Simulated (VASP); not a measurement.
OSZICAR of a VASP run on MgF2 (rutile):

**OSZICAR**
```
       N       E                     dE             d eps       ncg     rms          rms(c)
DAV:   1     0.197928340599E+03    0.19793E+03   -0.18391E+04  1000   0.150E+03
DAV:   2    -0.259835420862E+02   -0.22391E+03   -0.21666E+03  1280   0.339E+02
DAV:   3    -0.346900913595E+02   -0.87065E+01   -0.86884E+01  1128   0.697E+01
DAV:   4    -0.347459878520E+02   -0.55896E-01   -0.55884E-01  1092   0.637E+00
DAV:   5    -0.347463207159E+02   -0.33286E-03   -0.33285E-03  1104   0.503E-01    0.900E+00
DAV:   6    -0.325809988144E+02    0.21653E+01   -0.90353E+00  1100   0.229E+01    0.296E+00
DAV:   7    -0.325821552213E+02   -0.11564E-02   -0.10538E-01  1028   0.232E+00    0.183E+00
DAV:   8    -0.325979691545E+02   -0.15814E-01   -0.40678E-02  1084   0.248E+00    0.171E-01
DAV:   9    -0.325985801039E+02   -0.61095E-03   -0.32136E-03  1124   0.425E-01    0.712E-02
DAV:  10    -0.325987526324E+02   -0.17253E-03   -0.20416E-04  1048   0.124E-01    0.114E-02
DAV:  11    -0.325987540132E+02   -0.13808E-05   -0.20736E-05  1116   0.373E-02    0.648E-03
DAV:  12    -0.325987541357E+02   -0.12250E-06   -0.72906E-06  1088   0.216E-02
   1 F= -.32598754E+02 E0= -.32598754E+02  d E =-.325988E+02
       N       E                     dE             d eps       ncg     rms          rms(c)
DAV:   1    -0.326034860137E+02   -0.47320E-02   -0.88307E-02  1032   0.281E+00    0.533E-01
DAV:   2    -0.325991786067E+02    0.43074E-02   -0.18809E-02  1088   0.111E+00    0.678E-02
DAV:   3    -0.325991207808E+02    0.57826E-04   -0.15131E-04  1020   0.107E-01    0.331E-02
DAV:   4    -0.325990934063E+02    0.27375E-04   -0.23512E-05  1128   0.506E-02    0.405E-03
DAV:   5    -0.325990930360E+02    0.37033E-06   -0.10079E-06   640   0.871E-03
   2 F= -.32599093E+02 E0= -.32599093E+02  d E =-.338900E-03
```

Which electronic solver shows in the log?

It is blocked Davidson (ALGO = Normal, or the opening steps of other solvers). The INCAR had ALGO = Normal.

Can the final energy be trusted as converged?

The run converged. It stopped with EDIFF = 1E-6, NELM = 100, NSW = 60 and EDIFFG = -0.02 after 2 ionic steps (PBEsol GGA, plane waves, VASP's PBE PAW potentials (set 64)).

The compound is MgF2 in the rutile structure. This run relaxes it. Symmetry was kept, so distortions that lower it aren't found. The start is a cell with a = 4.62 Å and c = 3.05 Å.
